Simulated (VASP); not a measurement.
Output of a VASP run:

OUTCAR:
```
 ion  position               nearest neighbor table
   1  0.000  0.000  0.000-   2 2.26   2 2.26   2 2.26   3 2.39   3 2.39   3 2.39   3 2.39   3 2.39
                             3 2.39   2 2.53   2 2.53   2 2.53
   2  0.333  0.667  0.561-   3 1.75   3 1.75   3 1.75   1 2.26   1 2.26   1 2.26   1 2.53   1 2.53
                             1 2.53
   3  0.667  0.333  0.500-   2 1.75   2 1.75   2 1.75   1 2.39   1 2.39   1 2.39   1 2.39   1 2.39
                             1 2.39
  LATTYP: Found a hexagonal cell.
 ALAT       =     3.0063210426
 C/A-ratio  =     1.0950983460
 Subroutine PRICEL returns:
 Original cell was already a primitive cell.
 Subroutine GETGRP returns: Found  6 space group operations
The static configuration has the point symmetry C_3v.
The dynamic configuration has the point symmetry C_3v.
 Subroutine INISYM returns: Found  6 space group operations
 Subroutine IBZKPT returns following result:
 Found    131 irreducible k-points:

 Following reciprocal coordinates:
            Coordinates               Weight
  0.000000  0.000000  0.000000      1.000000
  0.083333 -0.000000  0.000000      6.000000
  0.166667  0.000000  0.000000      6.000000
  0.250000  0.000000  0.000000      6.000000
  0.333333 -0.000000  0.000000      6.000000
  0.416667 -0.000000  0.000000      6.000000
  0.500000  0.000000  0.000000      3.000000
  0.083333  0.083333  0.000000      6.000000
  0.166667  0.083333  0.000000     12.000000
  0.250000  0.083333  0.000000     12.000000
  0.333333  0.083333  0.000000     12.000000
  0.416667  0.083333  0.000000     12.000000
  0.166667  0.166667  0.000000      6.000000
  0.250000  0.166667  0.000000     12.000000
  0.333333  0.166667  0.000000     12.000000
  0.416667  0.166667  0.000000      6.000000
  0.250000  0.250000  0.000000      6.000000
  0.333333  0.250000  0.000000     12.000000
  0.333333  0.333333  0.000000      2.000000
  0.000000  0.000000  0.125000      2.000000
  0.083333 -0.000000  0.125000      6.000000
 -0.000000  0.083333  0.125000      6.000000
  0.166667  0.000000  0.125000      6.000000
  0.000000  0.166667  0.125000      6.000000
  0.250000  0.000000  0.125000      6.000000
  0.000000  0.250000  0.125000      6.000000
  0.333333 -0.000000  0.125000      6.000000
 -0.000000  0.333333  0.125000      6.000000
  0.416667 -0.000000  0.125000      6.000000
 -0.000000  0.416667  0.125000      6.000000
  0.500000  0.000000  0.125000      6.000000
  0.083333  0.083333  0.125000     12.000000
  0.166667  0.083333  0.125000     12.000000
 -0.083333  0.250000  0.125000     12.000000
  0.250000  0.083333  0.125000     12.000000
 -0.083333  0.333333  0.125000     12.000000
  0.333333  0.083333  0.125000     12.000000
 -0.083333  0.416667  0.125000     12.000000
  0.416667  0.083333  0.125000     12.000000
 -0.083333  0.500000  0.125000     12.000000
   k-points           NKPTS =    131   k-points in BZ     NKDIM =    131   number of bands    NBANDS=      8
   number of dos      NEDOS =    301   number of ions     NIONS =      3
   total plane-waves  NPLWV =  16128
   dimension x,y,z NGX =    24 NGY =   24 NGZ =   28
   dimension x,y,z NGXF=    48 NGYF=   48 NGZF=   56
   ions per type =               1   2
   PREC   = accura    normal or accurate (medium, high low for compatibility)
   ISTART =      0    job   : 0-new  1-cont  2-samecut
   ICHARG =      2    charge: 1-file 2-atom 10-const
   ISPIN  =      1    spin polarized calculation?
   LNONCOLLINEAR =      F non collinear calculations
   LSORBIT =      F    spin-orbit coupling
   INIWAV =      1    electr: 0-lowe 1-rand  2-diag
   ENCUT  =  600.0 eV  44.10 Ry    6.64 a.u.   6.00  6.00  6.58*2*pi/ulx,y,z
   NELM   =    100;   NELMIN=  2; NELMDL= -5     # of ELM steps
   EDIFF  = 0.1E-06   stopping-criterion for ELM
   LREAL  =      F    real-space projection
   NLSPLINE    = F    spline interpolate recip. space projectors
   LMAXMIX     =    2 max onsite mixed and CHGCAR
...
```

File OSZICAR:
```
       N       E                     dE             d eps       ncg     rms          rms(c)
DAV:   1     0.920699851303E+01    0.92070E+01   -0.42348E+03  2144   0.990E+02
DAV:   2    -0.182355686203E+02   -0.27443E+02   -0.26306E+02  2920   0.132E+02
DAV:   3    -0.186596768614E+02   -0.42411E+00   -0.41048E+00  2832   0.192E+01
DAV:   4    -0.186609829221E+02   -0.13061E-02   -0.13060E-02  3264   0.891E-01
DAV:   5    -0.186609844532E+02   -0.15311E-05   -0.15313E-05  3032   0.226E-02    0.546E+00
DAV:   6    -0.173430683951E+02    0.13179E+01   -0.28787E+00  2600   0.101E+01    0.255E+00
DAV:   7    -0.171540952651E+02    0.18897E+00   -0.94303E-01  3040   0.576E+00    0.884E-01
DAV:   8    -0.171519435377E+02    0.21517E-02   -0.16921E-02  2288   0.136E+00    0.234E-01
DAV:   9    -0.171516585431E+02    0.28499E-03   -0.20745E-03  2968   0.292E-01    0.848E-02
DAV:  10    -0.171516543049E+02    0.42382E-05   -0.76119E-05  2712   0.757E-02    0.302E-02
DAV:  11    -0.171516553057E+02   -0.10007E-05   -0.33884E-06  3216   0.184E-02    0.298E-03
DAV:  12    -0.171516551254E+02    0.18027E-06   -0.76229E-07  3016   0.606E-03    0.122E-03
DAV:  13    -0.171516551476E+02   -0.22150E-07   -0.53896E-08  1552   0.185E-03
   1 F= -.17151655E+02 E0= -.17151531E+02  d E =-.371283E-03
```

OUTCAR:
```
------------------------ aborting loop because EDIFF is reached ----------------------------------------
  FORCE on cell =-STRESS in cart. coord.  units (eV):
  Direction    XX          YY          ZZ          XY          YZ          ZX
  --------------------------------------------------------------------------------------
  Total        0.2308710      0.2308709      0.3584161      0.0000000      0.0000000      0.0000000
  in kB       14.3545656     14.3545604     22.2847726      0.0000000      0.0000000      0.0000000
  external PRESSURE =      16.9979662 kB  Pullay stress =       0.0000000 kB
  volume of cell :       25.77
      direct lattice vectors                 reciprocal lattice vectors
     1.503160722 -2.603550279  0.000000000     0.332632428 -0.192045456  0.000000000
     1.503160722  2.603550279  0.000000000     0.332632428  0.192045456  0.000000000
     0.000000000  0.000000000  3.292217201     0.000000000  0.000000000  0.303746666
 POSITION                                       TOTAL-FORCE (eV/Angst)
 -----------------------------------------------------------------------------------
      0.00000      0.00000      0.00000         0.000000      0.000000      0.748664
      1.50316      0.86785      1.84611         0.000000     -0.000000     -1.383088
      1.50316     -0.86785      1.64611        -0.000000      0.000000      0.634424
 -----------------------------------------------------------------------------------
    total drift:                               -0.000000     -0.000002     -0.000031
  FREE ENERGIE OF THE ION-ELECTRON SYSTEM (eV)
  ---------------------------------------------------
  free  energy   TOTEN  =       -17.1516551476 eV

  energy  without entropy=      -17.1512838646  energy(sigma->0) =      -17.15153139
```
(Selected blocks of OUTCAR.)

File POSCAR:
```
AlB2
1
    1.5031607221    -2.6035502789     0.0000000000
    1.5031607221     2.6035502789    -0.0000000000
   -0.0000000000     0.0000000000     3.2922172012
Al B
1 2
Direct
  1.0000000000   1.0000000000   1.0000000000
  0.3333330000   0.6666670000   0.5607493333
  0.6666670000   0.3333330000   0.5000000000
```

Problem. Write an INCAR and KPOINTS that could have produced this output.

Solution. One answer among several that fit: the input of the run itself, PBE GGA, plane waves, VASP's PBE PAW potentials (set 64).

KPOINTS:
```
Automatic mesh
0
Gamma
12 12 8
0 0 0
```

INCAR:
```
# general
SYSTEM = AlB2
PREC   = Accurate
ENCUT  = 600   # plane-wave cut-off (eV)
LREAL  = .FALSE.
LASPH  = .TRUE.   # aspherical one-centre terms

# electronic loop
EDIFF  = 1E-7
NELM   = 100   # most electronic steps
ALGO   = Normal   # blocked Davidson

# smearing
ISMEAR = 1
SIGMA  = 0.1   # width (eV)

# functional
GGA    = PE

# ions
ISIF   = 2   # forces and stress, cell fixed

# output
LWAVE  = .FALSE.
LCHARG = .FALSE.
```

POTCAR, in this order: Al B (PBE.64 set). Program: vasp_std.

The compound is AlB2 in the AlB2 type structure. This cell was strained or had an atom moved on purpose. The electron count is odd and the run is not spin-polarised, which forces a metal.
